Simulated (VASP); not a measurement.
# CeTiAs2 (P4/nmm) in VASP: single point with r2SCAN

Aim: the single point of CeTiAs2 with r2SCAN.

All numbers are computed with VASP 6.6.1; they aren't measurements. Logs are shortened: lines on timing, memory, paths and dates and some standing lists are left out, and cuts for length are marked.

## (1) Starting point

Symmetry: P4/nmm, No. 129, tetragonal system. The conventional cell has a = 3.996 Å, b = 3.996 Å, c = 10.141 Å, α = 90.00°, β = 90.00°, γ = 90.00°. As (site symmetry 4mm) has 4 Ti at 2.56 Å as nearest neighbours. As (site symmetry -4m2) is surrounded by 4 As at 2.83 Å and 4 Ce at 3.14 Å. Around Ti (site symmetry -4m2) lie 4 As at 2.56 Å and 4 Ti at 2.83 Å. Ce (site symmetry 4mm) has 8 As at 3.01 to 3.14 Å and 4 Ti at 3.32 Å as nearest neighbours.

The cell was built by a generator and needn't be a form met in nature.

## (2) Single point, r2SCAN

POSCAR reads:

```
CeTiAs2
1.0
    3.9964659300      0.0000000000      0.0000000000
    0.0000000000      3.9964659300      0.0000000000
    0.0000000000      0.0000000000     10.1406355700
As Ti Ce
4 2 2
Direct
    0.2500000000      0.2500000000      0.6581000000
    0.7500000000      0.7500000000      0.3419000000
    0.7500000000      0.2500000000      0.0000000000
    0.2500000000      0.7500000000      0.0000000000
    0.7500000000      0.2500000000      0.5000000000
    0.2500000000      0.7500000000      0.5000000000
    0.2500000000      0.2500000000      0.2384400000
    0.7500000000      0.7500000000      0.7615600000
```

INCAR.step1 reads:

```
SYSTEM = CeTiAs2
  ALGO = Normal
  EDIFF = 1E-4
  ENCUT = 520
  GGA = PE
  ISMEAR = 1
  LASPH = .TRUE.
  LCHARG = .FALSE.
  LREAL = .FALSE.
  LWAVE = .TRUE.
  NBANDS = 44
  NELM = 100
  PREC = Accurate
  SIGMA = 0.0138
```

INCAR.step2 reads:

```
SYSTEM = CeTiAs2
  ALGO = Normal
  EDIFF = 1E-6
  ENCUT = 520
  ISIF = 2
  ISMEAR = 1
  ISTART = 1
  LASPH = .TRUE.
  LCHARG = .FALSE.
  LMIXTAU = .TRUE.
  LREAL = .FALSE.
  LWAVE = .FALSE.
  METAGGA = R2SCAN
  NBANDS = 44
  NELM = 100
  PREC = Accurate
  SIGMA = 0.0138
```

KPOINTS reads:

```
k-points
0
G
  6 6 3
  0 0 0
```

Potentials or basis: VASP PAW PBE potentials, release 64 (As, Ti_sv, Ce).

Launch:

```console
cat potpaw_PBE.64/As/POTCAR potpaw_PBE.64/Ti_sv/POTCAR potpaw_PBE.64/Ce/POTCAR > POTCAR
cp INCAR.step1 INCAR
mpirun -np 1 vasp_std > vasp.out
cp INCAR.step2 INCAR
mpirun -np 1 vasp_std > vasp.out
```

OUTCAR:

```text
SYSTEM = CeTiAs2
   EDIFF = 1E-6
   ENCUT = 520
   ISIF = 2
   ISMEAR = 1
   ISTART = 1
   LASPH = .TRUE.
   LREAL = .FALSE.
   METAGGA = R2SCAN
   NELM = 100
   PREC = Accurate

 ion  position               nearest neighbor table
   1  0.250  0.250  0.658-   5 2.56   6 2.56   6 2.56   5 2.56   8 3.01   8 3.01   8 3.01   8 3.01

   2  0.750  0.750  0.342-   5 2.56   6 2.56   5 2.56   6 2.56   7 3.01   7 3.01   7 3.01   7 3.01

   3  0.750  0.250  0.000-   4 2.83   4 2.83   4 2.83   4 2.83
   4  0.250  0.750  0.000-   3 2.83   3 2.83   3 2.83   3 2.83
   5  0.750  0.250  0.500-   1 2.56   2 2.56   2 2.56   1 2.56   6 2.83   6 2.83   6 2.83   6 2.83

   6  0.250  0.750  0.500-   1 2.56   2 2.56   1 2.56   2 2.56   5 2.83   5 2.83   5 2.83   5 2.83

   7  0.250  0.250  0.238-   2 3.01   2 3.01   2 3.01   2 3.01
   8  0.750  0.750  0.762-   1 3.01   1 3.01   1 3.01   1 3.01

  LATTYP: Found a simple tetragonal cell.
 ALAT       =     3.9964659300
 C/A-ratio  =     2.5374007304

  Lattice vectors:

 A1 = (   3.9964659300,   0.0000000000,   0.0000000000)
 A2 = (   0.0000000000,   3.9964659300,   0.0000000000)
 A3 = (   0.0000000000,   0.0000000000,  10.1406355700)

Analysis of symmetry for initial positions (statically):
=====================================================================
 Subroutine PRICEL returns:
 Original cell was already a primitive cell.

 Routine SETGRP: Setting up the symmetry group for a
 simple tetragonal supercell.

 Subroutine GETGRP returns: Found 16 space group operations
 (whereof  4 operations were pure point group operations)
 out of a pool of 16 trial point group operations.

The static configuration has the point symmetry C_2h.
 The point group associated with its full space group is D_4h.

Analysis of symmetry for dynamics (positions and initial velocities):
=====================================================================
 Subroutine PRICEL returns:
 Original cell was already a primitive cell.

 Routine SETGRP: Setting up the symmetry group for a
 simple tetragonal supercell.

 Subroutine GETGRP returns: Found 16 space group operations
 (whereof  4 operations were pure point group operations)
 out of a pool of 16 trial point group operations.

The dynamic configuration has the point symmetry C_2h.
 The point group associated with its full space group is D_4h.

 Subroutine INISYM returns: Found 16 space group operations
 (whereof  4 operations are pure point group operations),
 and found     1 'primitive' translations
[... 108 lines left out ...]
   ISIF   =      2    stress and relaxation
   ISYM   =      2    0-nonsym 1-usesym 2-fastsym
   POTIM  = 0.5000    time-step for ionic-motion
   TEBEG  =    0.0;   TEEND  =   0.0 temperature during run
   PSTRESS=    0.0 pullay stress
   NELECT =      68.0000    total number of electrons
   NUPDOWN=      -1.0000    fix difference up-down
   EMIN   =  10.00;   EMAX   =-10.00  energy-range for DOS
   EFERMI =   0.00;   METHOD = LEGACY
   ISMEAR =     1;   SIGMA  =   0.01  broadening in eV -4-tet -1-fermi 0-gaus
   EFERMI_NEDOS =   21; number of points for ismear=-14 and -15
   IALGO  =     38    algorithm
   IMIX   =      4    mixing-type and parameters
     AMIX     =   0.40;   BMIX     =  1.00
     AMIX_MAG =   1.60;   BMIX_MAG =  1.00
  volume/ion in A,a.u.               =      20.25       136.62
  Fermi-wavevector in a.u.,A,eV,Ry     =   1.225854  2.316528 20.445712  1.502717
  Thomas-Fermi vector in A             =   2.360876
   LORBIT       =      0    0 simple, 1 ext, 2 COOP (PROOUT), +10 PAW based schemes
   METAGGA = R2SCAN    functional components
   LHFCALC =     F    Hartree Fock is set to
   AEXX    =    0.0000 exact exchange contribution
   IVDW    =     0    specifies the selected vdW correction
   LEPSILON=     F    determine dielectric tensor
   LRPA    =     F    only Hartree local field effects (RPA)
 non-spin polarized calculation
 Methfessel and Paxton  Order N= 1 SIGMA  =   0.01
  energy-cutoff  :      520.00
  volume of cell :      161.96
 maximum number of plane-waves:      4418
 NGX is ok and might be reduce to    30
   NGX = 15   NGY = 15   NGZ = 37

 number of electron      67.9999994 magnetization

 Free energy of the ion-electron system (eV)
  ---------------------------------------------------
  ext. energy  EPLUGINS =         0.00000000
  ---------------------------------------------------
  free energy    TOTEN  =      -154.56284054 eV

  energy without entropy =     -154.56291019  energy(sigma->0) =     -154.56286376

 E-fermi :   7.7659     XC(G=0): -11.6487

 val. band max:        7.7592111359   @ k =   0.3333   0.3333   0.3333
 cond. band min:       7.7710296374   @ k =   0.3333   0.0000   0.3333
 fundamental gap:      0.0118185015
 Fermi energy:         7.7659405518

 k-point     1 :       0.0000    0.0000    0.0000
  band No.  band energies     occupation
      1     -51.0771      2.00000
      2     -50.9525      2.00000
      3     -28.1590      2.00000
      4     -28.1523      2.00000
      5     -26.4678      2.00000
      6     -26.4678      2.00000
[... 929 lines left out ...]
     43       8.3096      0.00000
     44       8.3097      0.00000

------------------------ aborting loop because EDIFF is reached ----------------------------------------

  FORCE on cell =-STRESS in cart. coord.  units (eV):
  Direction    XX          YY          ZZ          XY          YZ          ZX
  --------------------------------------------------------------------------------------
  -------------------------------------------------------------------------------------
  Total        2.4986142      2.4986142      8.6449300      0.0000000      0.0000000      0.0000000
  in kB       24.7168080     24.7168080     85.5174332      0.0000000      0.0000000      0.0000000
  external PRESSURE =      44.9836830 kB  Pullay stress =       0.0000000 kB

 VOLUME and BASIS-vectors are now :
 -----------------------------------------------------------------------------
  energy-cutoff  :      520.00
  volume of cell :      161.96
      direct lattice vectors                 reciprocal lattice vectors
     3.996465930  0.000000000  0.000000000     0.250221075  0.000000000  0.000000000
     0.000000000  3.996465930  0.000000000     0.000000000  0.250221075  0.000000000
     0.000000000  0.000000000 10.140635570     0.000000000  0.000000000  0.098613148

 POSITION                                       TOTAL-FORCE (eV/Angst)
 -----------------------------------------------------------------------------------
      0.99912      0.99912      6.67355        -0.000000     -0.000000      0.936919
      2.99735      2.99735      3.46708        -0.000000     -0.000000     -0.936919
      2.99735      0.99912      0.00000        -0.000000     -0.000000      0.000000
      0.99912      2.99735      0.00000        -0.000000      0.000000      0.000000
      2.99735      0.99912      5.07032         0.000000      0.000000      0.000000
      0.99912      2.99735      5.07032         0.000000      0.000000      0.000000
      0.99912      0.99912      2.41793        -0.000000     -0.000000     -1.992007
      2.99735      2.99735      7.72270         0.000000      0.000000      1.992007
 -----------------------------------------------------------------------------------
    total drift:                               -0.000000      0.000000      0.000000

  FREE ENERGIE OF THE ION-ELECTRON SYSTEM (eV)
  ---------------------------------------------------
  free  energy   TOTEN  =      -154.5628405404 eV

  energy  without entropy=     -154.5629101895  energy(sigma->0) =     -154.56286376
```

OUTCAR.step1:

```text
SYSTEM = CeTiAs2
   EDIFF = 1E-4
   ENCUT = 520
   GGA = PE
   ISMEAR = 1
   LASPH = .TRUE.
   LREAL = .FALSE.
   NELM = 100
[... 1184 lines left out ...]
      0.99912      2.99735      5.07032        -0.000000     -0.000000      0.000000
      0.99912      0.99912      2.41793         0.000000      0.000000     -1.726412
      2.99735      2.99735      7.72270        -0.000000     -0.000000      1.726412
 -----------------------------------------------------------------------------------
    total drift:                               -0.000000      0.000000      0.000000

  FREE ENERGIE OF THE ION-ELECTRON SYSTEM (eV)
  ---------------------------------------------------
  free  energy   TOTEN  =       -53.5400710969 eV

  energy  without entropy=      -53.5399807907  energy(sigma->0) =      -53.54004099
```

OSZICAR.step1:

```text
N       E                     dE             d eps       ncg     rms          rms(c)
DAV:   1     0.744840929713E+03    0.74484E+03   -0.29638E+04  1760   0.178E+03
DAV:   2     0.944504331594E+02   -0.65039E+03   -0.62150E+03  1976   0.434E+02
DAV:   3    -0.400200040198E+02   -0.13447E+03   -0.12942E+03  2472   0.187E+02
DAV:   4    -0.555871305836E+02   -0.15567E+02   -0.15049E+02  2940   0.566E+01
DAV:   5    -0.570439884121E+02   -0.14569E+01   -0.14201E+01  3076   0.152E+01    0.191E+01
DAV:   6    -0.543948998813E+02    0.26491E+01   -0.34864E+01  2476   0.286E+01    0.825E+00
DAV:   7    -0.581990833966E+02   -0.38042E+01   -0.58665E+01  3024   0.254E+01    0.304E+01
DAV:   8    -0.542991808652E+02    0.38999E+01   -0.84643E+01  2896   0.293E+01    0.901E+00
DAV:   9    -0.540265493968E+02    0.27263E+00   -0.64261E+00  2900   0.889E+00    0.681E+00
DAV:  10    -0.536191265878E+02    0.40742E+00   -0.15343E+00  2864   0.436E+00    0.251E+00
DAV:  11    -0.535525045825E+02    0.66622E-01   -0.28813E-01  3216   0.231E+00    0.121E+00
DAV:  12    -0.535388715936E+02    0.13633E-01   -0.12666E-01  2944   0.127E+00    0.426E-01
DAV:  13    -0.535421524814E+02   -0.32809E-02   -0.30553E-02  3136   0.713E-01    0.524E-01
DAV:  14    -0.535402438668E+02    0.19086E-02   -0.22904E-02  3144   0.639E-01    0.155E-01
DAV:  15    -0.535401960565E+02    0.47810E-04   -0.34305E-03  2824   0.245E-01    0.133E-01
DAV:  16    -0.535400451526E+02    0.15090E-03   -0.87409E-04  2272   0.152E-01    0.541E-02
DAV:  17    -0.535400710969E+02   -0.25944E-04   -0.10273E-04  1576   0.611E-02
   1 F= -.53540071E+02 E0= -.53540041E+02  d E =-.903061E-04
```

It took 16 min on 1 thread of Intel Xeon Platinum 8488C (Sapphire Rapids), shared host; peak memory 0.38 GiB.

What came out:

| Quantity | Value |
| --- | --- |
| Free energy | -154.5628 eV |
| Pressure | 4.5 GPa |
| Largest force | 1.992 eV/Å |
| Band gap on the k mesh | none (metal or under the smearing width) |

Forces on the atoms (eV/Å):
```
As   0.000  0.000  0.937
As   0.000  0.000 -0.937
As   0.000  0.000  0.000
As   0.000  0.000  0.000
Ti   0.000  0.000  0.000
Ti   0.000  0.000  0.000
Ce   0.000  0.000 -1.992
Ce   0.000  0.000  1.992
```

Stress tensor (GPa, compression positive):
```
2.47 0.00 0.00
0.00 2.47 0.00
0.00 0.00 8.55
```

Caveat: the PAW data sets were made with another functional, which shifts forces and pressure a little; without U or exact exchange the f levels are misplaced, which can close gaps and shift moments and volumes. Spin polarisation is off, so any magnetic state and its effect on volume and gap are missing.
